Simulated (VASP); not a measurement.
Level of theory: LDA (Ceperley-Alder, Perdew-Zunger), VASP's LDA PAW potentials (set 64) (plane waves; VASP 6.6.1).

The input files of a VASP run:

KPOINTS:
```
Automatic mesh
0
Gamma
10 10 5
0 0 0
```

### INCAR
```
LREAL = F   # projection in real space or not
PREC = Accurate
LWAVE = F
SIGMA = 0.01   # width (eV)
SYSTEM = GaN
LMAXMIX = 4   # l cut-off of mixed one-centre charges
LASPH = T   # aspherical one-centre terms
ISIF = 2   # forces and stress, cell fixed
ALGO = Normal
LCHARG = F
NELM = 100
ENCUT = 400
EDIFF = 1E-6   # SCF stop (eV)
ISMEAR = 0
```

File POSCAR:
```
GaN
1
    3.1203680000     0.0000000000     0.0000000000
   -1.5601840000     2.7023180000     0.0000000000
    0.0000000000     0.0000000000     5.0807240000
Ga N
2 2
Direct
  0.6666670000   0.3333330000   0.4990800000
  0.3333330000   0.6666670000   0.9990800000
  0.6666670000   0.3333330000   0.8759200000
  0.3333330000   0.6666670000   0.3759200000
```

POTCAR, in this order: Ga_d N (LDA.64 set). Program: vasp_std.

Output

File OUTCAR:
```
 ion  position               nearest neighbor table
   1  0.667  0.333  0.499-   4 1.91   4 1.91   4 1.91   3 1.91
   2  0.333  0.667  0.999-   3 1.91   3 1.91   3 1.91   4 1.91
   3  0.667  0.333  0.876-   2 1.91   2 1.91   2 1.91   1 1.91
   4  0.333  0.667  0.376-   1 1.91   1 1.91   1 1.91   2 1.91
  LATTYP: Found a hexagonal cell.
 ALAT       =     3.1203680000
 C/A-ratio  =     1.6282451301
 Subroutine PRICEL returns:
 Original cell was already a primitive cell.
 Subroutine GETGRP returns: Found 12 space group operations
The static configuration has the point symmetry C_3v.
 The point group associated with its full space group is C_6v.
The dynamic configuration has the point symmetry C_3v.
 Subroutine INISYM returns: Found 12 space group operations
 Subroutine IBZKPT returns following result:
 Found     42 irreducible k-points:

 Following reciprocal coordinates:
            Coordinates               Weight
  0.000000  0.000000  0.000000      1.000000
  0.100000  0.000000  0.000000      6.000000
  0.200000  0.000000  0.000000      6.000000
  0.300000  0.000000  0.000000      6.000000
  0.400000  0.000000  0.000000      6.000000
  0.500000  0.000000  0.000000      3.000000
  0.100000  0.100000  0.000000      6.000000
  0.200000  0.100000  0.000000     12.000000
  0.300000  0.100000  0.000000     12.000000
  0.400000  0.100000  0.000000     12.000000
  0.200000  0.200000  0.000000      6.000000
  0.300000  0.200000  0.000000     12.000000
  0.400000  0.200000  0.000000      6.000000
  0.300000  0.300000  0.000000      6.000000
  0.000000  0.000000  0.200000      2.000000
  0.100000  0.000000  0.200000     12.000000
  0.200000  0.000000  0.200000     12.000000
  0.300000  0.000000  0.200000     12.000000
  0.400000  0.000000  0.200000     12.000000
  0.500000  0.000000  0.200000      6.000000
...
```

### OSZICAR
```
       N       E                     dE             d eps       ncg     rms          rms(c)
DAV:   1     0.240742604614E+03    0.24074E+03   -0.16062E+04  2006   0.267E+03
DAV:   2    -0.372220359950E+01   -0.24446E+03   -0.23670E+03  2054   0.464E+02
DAV:   3    -0.310974129597E+02   -0.27375E+02   -0.27215E+02  2064   0.138E+02
DAV:   4    -0.321065513505E+02   -0.10091E+01   -0.10068E+01  2560   0.272E+01
DAV:   5    -0.321193798788E+02   -0.12829E-01   -0.12825E-01  2072   0.290E+00    0.109E+01
DAV:   6    -0.278801413021E+02    0.42392E+01   -0.15333E+01  3360   0.608E+01    0.332E+00
DAV:   7    -0.279292068247E+02   -0.49066E-01   -0.16621E+00  2028   0.965E+00    0.273E+00
DAV:   8    -0.278908856181E+02    0.38321E-01   -0.32186E-01  3192   0.816E+00    0.972E-01
DAV:   9    -0.278664619906E+02    0.24424E-01   -0.12568E-01  3314   0.595E+00    0.282E-01
DAV:  10    -0.278673889405E+02   -0.92695E-03   -0.53591E-03  2366   0.851E-01    0.103E-01
DAV:  11    -0.278670208151E+02    0.36813E-03   -0.18556E-03  3038   0.828E-01    0.804E-03
DAV:  12    -0.278670436949E+02   -0.22880E-04   -0.22005E-04  1980   0.109E-01    0.147E-02
DAV:  13    -0.278670379529E+02    0.57420E-05   -0.21585E-05  2518   0.692E-02    0.133E-03
DAV:  14    -0.278670383839E+02   -0.43105E-06   -0.44458E-06  1970   0.149E-02
   1 F= -.27867038E+02 E0= -.27867038E+02  d E =-.345974E-16
```

File OUTCAR:
```
------------------------ aborting loop because EDIFF is reached ----------------------------------------
  FORCE on cell =-STRESS in cart. coord.  units (eV):
  Direction    XX          YY          ZZ          XY          YZ          ZX
  --------------------------------------------------------------------------------------
  Total        1.1170817      1.1170817      1.1797630      0.0000000      0.0000000      0.0000000
  in kB       41.7760758     41.7760771     44.1202008      0.0000000      0.0000000      0.0000000
  external PRESSURE =      42.5574512 kB  Pullay stress =       0.0000000 kB
  volume of cell :       42.84
      direct lattice vectors                 reciprocal lattice vectors
     3.120368000  0.000000000  0.000000000     0.320475021  0.185026337  0.000000000
    -1.560184000  2.702318000  0.000000000     0.000000000  0.370052673  0.000000000
     0.000000000  0.000000000  5.080724000     0.000000000  0.000000000  0.196822343
  FREE ENERGIE OF THE ION-ELECTRON SYSTEM (eV)
  ---------------------------------------------------
  free  energy   TOTEN  =       -27.8670383839 eV

  energy  without entropy=      -27.8670383839  energy(sigma->0) =      -27.86703838
```
(Selected blocks of OUTCAR.)

At this cut-off the stress carries a Pulay error, which pulls relaxed volumes low.

The structure is wurtzite GaN from a computed database's entry, with the cell rescaled: it is compressed, as the positive pressure shows, and isn't the equilibrium cell. How it stands against other phases isn't given here. The cell was not relaxed at this level. The run is one of a series of settings (GGA removed, POTCAR Ga_d N (LDA.64 set) against the base run), some of them coarse on purpose.
